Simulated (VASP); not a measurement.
All values below come from PBE GGA, VASP's PBE PAW potentials (set 64) (plane waves; VASP).

VASP ran on this input.

KPOINTS:
```
k-points along high-symmetry lines
10
Line-mode
Reciprocal
  0.000000   0.000000   0.000000 ! GAMMA
  0.500000   0.000000   0.000000 ! M

  0.500000   0.000000   0.000000 ! M
  0.333333   0.333333   0.000000 ! K

  0.333333   0.333333   0.000000 ! K
  0.000000   0.000000   0.000000 ! GAMMA

  0.000000   0.000000   0.000000 ! GAMMA
  0.000000   0.000000   0.500000 ! A

  0.000000   0.000000   0.500000 ! A
  0.500000   0.000000   0.500000 ! L

  0.500000   0.000000   0.500000 ! L
  0.333333   0.333333   0.500000 ! H

  0.333333   0.333333   0.500000 ! H
  0.000000   0.000000   0.500000 ! A

  0.500000   0.000000   0.500000 ! L
  0.500000   0.000000   0.000000 ! M

  0.333333   0.333333   0.500000 ! H
  0.333333   0.333333   0.000000 ! K
```

POSCAR:
```
PtB
1
    3.2195371329     0.0000000000     0.0000000000
   -1.6097685665     2.7882011009    -0.0000000000
    0.0000000000    -0.0000000000     5.2594813946
Pt B
2 2
Direct
  0.0000000000   1.0000000000   0.0000000000
  0.0000000000   1.0000000000   0.5000000000
  0.3333330000   0.6666670000   0.2500000000
  0.6666670000   0.3333330000   0.7500000000
```

### INCAR
```
ALGO  =  Normal
EDIFF  =  1E-7
ENCUT  =  520
GGA  =  PE
ICHARG  =  11
ISMEAR  =  0
LASPH  =  .True.
LCHARG  =  .False.
LMAXMIX  =  6
LORBIT  =  11
LREAL  =  .False.
LWAVE  =  .False.
NELM  =  100
PREC  =  Accurate
SIGMA  =  0.05
SYSTEM  =  PtB
```

POTCAR, in this order: Pt B (PBE.64 set). Program: vasp_std. Read from the step before: CHGCAR.

What VASP printed:

OSZICAR:
```
       N       E                     dE             d eps       ncg     rms          rms(c)
DAV:   1     0.129442479519E+03    0.12944E+03   -0.13320E+04  3084   0.143E+03
DAV:   2    -0.215951660639E+02   -0.15104E+03   -0.14768E+03  3819   0.283E+02
DAV:   3    -0.254358966212E+02   -0.38407E+01   -0.37775E+01  3564   0.441E+01
DAV:   4    -0.254744974576E+02   -0.38601E-01   -0.38567E-01  3840   0.457E+00
DAV:   5    -0.254748955697E+02   -0.39811E-03   -0.39806E-03  3668   0.470E-01
DAV:   6    -0.254749032397E+02   -0.76700E-05   -0.76713E-05  3888   0.629E-02
DAV:   7    -0.254749034268E+02   -0.18712E-06   -0.18571E-06  3786   0.942E-03
DAV:   8    -0.254749034307E+02   -0.39422E-08   -0.45802E-08  2990   0.150E-03
   1 F= -.25474903E+02 E0= -.25474043E+02  d E =-.172132E-02
```

### OUTCAR
```
 val. band max:        9.2783375965   @ k =   0.2593   0.2593   0.5000

 cond. band min:       9.3173043648   @ k =   0.2593   0.2593   0.0000



 k-point     1 :       0.0000    0.0000    0.0000
  band No.  band energies     occupation
      1      -2.9450      2.00000
      2       1.5818      2.00000
      3       2.3684      2.00000
      4       2.8420      2.00000
      5       3.3956      2.00000
      6       3.3956      2.00000
      7       5.1409      2.00000
      8       5.1409      2.00000
      9       5.6909      2.00000
     10       5.6909      2.00000
     11       7.5590      2.00000
     12       7.5590      2.00000
     13      10.9564      0.00000
     14      11.6771      0.00000
     15      11.6771      0.00000
     16      11.8161      0.00000
     17      16.6906      0.00000

 k-point     2 :       0.0556    0.0000    0.0000
  band No.  band energies     occupation
      1      -2.8824      2.00000
      2       1.6581      2.00000
      3       2.1733      2.00000
      4       2.8522      2.00000
      5       3.4082      2.00000
      6       3.5842      2.00000
      7       5.1165      2.00000
      8       5.1401      2.00000
      9       5.6182      2.00000
     10       5.7336      2.00000
     11       7.5054      2.00000
     12       7.5536      2.00000
     13      10.9474      0.00000
     14      11.5894      0.00000
     15      11.6910      0.00000
     16      11.9834      0.00000
     17      16.3118      0.00000

 k-point     3 :       0.1111    0.0000    0.0000
  band No.  band energies     occupation
      1      -2.6969      2.00000
      2       1.7998      2.00000
      3       1.8824      2.00000
      4       2.8806      2.00000
      5       3.4352      2.00000
      6       3.9031      2.00000
      7       5.0840      2.00000
      8       5.1549      2.00000
      9       5.4232      2.00000
     10       5.8585      2.00000
     11       7.3713      2.00000
     12       7.5385      2.00000
...
```

The density is held fixed in this step, so its total energy and stress have no physical meaning. The crystal is a metal here: band 13 is empty at Γ but filled at M. The printed "val. band max" and "cond. band min" are only the levels next to the Fermi level on this coarse path, not the edges of a gap. Unless said otherwise, spin-orbit coupling is left out, though it shifts the bands of the heavy elements here.

The structure was generated: PtB was put into the NiAs type type (P6_3/mmc), which need not be its known phase. It was relaxed first, which changed the volume by -9 %.
